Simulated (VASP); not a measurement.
**VASP 6.6.1 run: CaTlCl3**

INCAR

```
NELM = 120
LCHARG = .FALSE.
PREC = Accurate
LASPH = .TRUE.
ISIF = 2
LWAVE = .FALSE.
IBRION = -1
NSW = 0
ISMEAR = -1
NBANDS = 30
ENCUT = 520
EDIFF = 1E-7
LREAL = .FALSE.
ADDGRID = .TRUE.
GGA = PE
SIGMA = 0.02
```

KPOINTS

```
KPOINTS created by Atomic Simulation Environment
0
Gamma
6 6 6
0 0 0
```

POSCAR

```
Tl Ca Cl
 1.0000000000000000
     5.1750413321000002    0.0000000000000000    0.0000000000000000
     0.0000000000000000    5.1750413321000002    0.0000000000000000
     0.0000000000000000    0.0000000000000000    5.1750413321000002
 Tl  Ca  Cl
   1   1   3
Cartesian
  0.0000000000000000  0.0000000000000000  0.0000000000000000
  2.5875206660500001  2.5875206660500001  2.5875206660500001
  2.5875206660500001  2.5875206660500001  0.0000000000000000
  2.5875206660500001  0.0000000000000000  2.5875206660500001
  0.0000000000000000  2.5875206660500001  2.5875206660500001
```

The recommended PBE PAW datasets give the neutral cell 44 valence electrons.

Command

```
mpirun -np 1 vasp_std
```

OSZICAR

```
N       E                     dE             d eps       ncg     rms          rms(c)
DAV:   1     0.347473992446E+03    0.34747E+03   -0.21354E+04  1200   0.133E+03
DAV:   2     0.566459015882E+01   -0.34181E+03   -0.33280E+03  1524   0.321E+02
DAV:   3    -0.186997613168E+02   -0.24364E+02   -0.24225E+02  1670   0.792E+01
DAV:   4    -0.197110809006E+02   -0.10113E+01   -0.10095E+01  2014   0.125E+01
DAV:   5    -0.197315819747E+02   -0.20501E-01   -0.20500E-01  1646   0.138E+00    0.533E+00
DAV:   6    -0.188322589611E+02    0.89932E+00   -0.12787E+00  1386   0.476E+00    0.365E+00
DAV:   7    -0.185888456816E+02    0.24341E+00   -0.78929E-01  1446   0.386E+00    0.193E+00
DAV:   8    -0.185753523142E+02    0.13493E-01   -0.14441E-01  1440   0.187E+00    0.334E-01
DAV:   9    -0.185763487530E+02   -0.99644E-03   -0.12955E-02  1488   0.543E-01    0.172E-01
DAV:  10    -0.185772101038E+02   -0.86135E-03   -0.20427E-03  1462   0.282E-01    0.110E-01
DAV:  11    -0.185772356515E+02   -0.25548E-04   -0.33570E-04  1514   0.761E-02    0.252E-02
DAV:  12    -0.185772562275E+02   -0.20576E-04   -0.55598E-05  1372   0.352E-02    0.618E-03
DAV:  13    -0.185772585792E+02   -0.23517E-05   -0.53298E-06  1796   0.104E-02    0.228E-03
DAV:  14    -0.185772591043E+02   -0.52512E-06   -0.58048E-07  1280   0.328E-03    0.147E-03
DAV:  15    -0.185772590254E+02    0.78840E-07   -0.15039E-07  1218   0.195E-03
   1 F= -.18577259E+02 E0= -.18577259E+02  d E =-.125386E-11
```

From OUTCAR

```
k-points           NKPTS =     20   k-points in BZ     NKDIM =     20   number of bands    NBANDS=     30

   NELECT =      44.0000    total number of electrons

   dimension x,y,z NGX =    40 NGY =   40 NGZ =   40
   dimension x,y,z NGXF=    80 NGYF=   80 NGZF=   80

  energy-cutoff  :      520.00
  volume of cell :      138.59
      direct lattice vectors                 reciprocal lattice vectors
     5.175041332  0.000000000  0.000000000     0.193235172  0.000000000  0.000000000
     0.000000000  5.175041332  0.000000000     0.000000000  0.193235172  0.000000000
     0.000000000  0.000000000  5.175041332     0.000000000  0.000000000  0.193235172

 k-points in reciprocal lattice and weights: KPOINTS created by Atomic Simulation Env
   0.00000000  0.00000000  0.00000000       0.005
   0.16666667  0.00000000  0.00000000       0.028
   0.33333333  0.00000000  0.00000000       0.028
   0.50000000  0.00000000  0.00000000       0.014
   0.16666667  0.16666667  0.00000000       0.056
   0.33333333  0.16666667  0.00000000       0.111
   0.50000000  0.16666667  0.00000000       0.056
   0.33333333  0.33333333  0.00000000       0.056
   ...

 E-fermi :   1.1063

 k-point     1 :       0.0000    0.0000    0.0000
  band No.  band energies     occupation
      1     -36.9617      2.00000
      2     -18.0925      2.00000
      3     -18.0925      2.00000
      4     -18.0925      2.00000
      5     -12.5558      2.00000
      6     -12.0755      2.00000
      7     -12.0755      2.00000
      8      -8.5355      2.00000
      9      -8.5355      2.00000
     10      -8.5343      2.00000
     11      -8.5343      2.00000
     12      -8.5343      2.00000
     13      -2.4359      2.00000
     14      -1.2931      2.00000
     15      -1.2931      2.00000
     16      -1.2931      2.00000
     17      -0.0282      2.00000
     18      -0.0282      2.00000
     19      -0.0282      2.00000
     20       0.2754      2.00000
     21       0.2754      2.00000
     22       0.2754      2.00000
     23       6.3872      0.00000
     24       6.3872      0.00000
     25       6.3872      0.00000
     26       6.9245      0.00000
     27       6.9245      0.00000
     28       6.9245      0.00000
     29       8.0923      0.00000
     30       8.0923      0.00000

 k-point     2 :       0.1667    0.0000    0.0000
  band No.  band energies     occupation
      1     -36.9615      2.00000
      2     -18.1122      2.00000
      3     -18.0923      2.00000
      4     -18.0923      2.00000
      5     -12.5086      2.00000
      6     -12.0733      2.00000
      7     -12.0531      2.00000
      8      -8.5383      2.00000
      9      -8.5361      2.00000
     10      -8.5361      2.00000
     11      -8.5342      2.00000
     12      -8.5334      2.00000
     13      -2.6066      2.00000
     14      -1.2304      2.00000
     15      -1.2304      2.00000
     16      -1.1825      2.00000
     17      -0.0986      2.00000
     18      -0.0986      2.00000
     19      -0.0608      2.00000
     20       0.1497      2.00000
     21       0.2373      2.00000
     22       0.2373      2.00000
     23       6.1266      0.00000
     24       6.4101      0.00000
     25       6.4365      0.00000
     26       6.4365      0.00000
     27       7.0105      0.00000
     28       7.0105      0.00000
     29       8.0980      0.00000
     30       8.3500      0.00000

 ...

  Total        3.6520759      3.6520759      3.6520759      0.0000000      0.0000000      0.0000000
  in kB       42.2190939     42.2190939     42.2190939      0.0000000      0.0000000      0.0000000
  external PRESSURE =      42.2190939 kB  Pullay stress =       0.0000000 kB

 POSITION                                       TOTAL-FORCE (eV/Angst)
 -----------------------------------------------------------------------------------
      0.00000      0.00000      0.00000         0.000000      0.000000      0.000000
      2.58752      2.58752      2.58752         0.000000      0.000000      0.000000
      2.58752      2.58752      0.00000         0.000000      0.000000      0.000000
      2.58752      0.00000      2.58752         0.000000      0.000000      0.000000
      0.00000      2.58752      2.58752         0.000000      0.000000      0.000000
 -----------------------------------------------------------------------------------
    total drift:                                0.000000      0.000000     -0.000000

  FREE ENERGIE OF THE ION-ELECTRON SYSTEM (eV)
  ---------------------------------------------------
  free  energy   TOTEN  =       -18.5772590254 eV

  energy  without entropy=      -18.5772590254  energy(sigma->0) =      -18.57725903
```

It converged. Results: gap between bands v and c on the k mesh 4.08 eV; least direct gap on the k mesh 4.34 eV; pressure 4.2 GPa. Band v is the last that the valence electrons fill when counted band by band, and c is the next.

On sound settings PBE gives a gap of 4.08 eV on its mesh and a pressure of 4.2 GPa for the intended cell.

The run took about 94 s on one core of a shared host (Intel Xeon Platinum 8488C) and held 0.36 GiB at most.
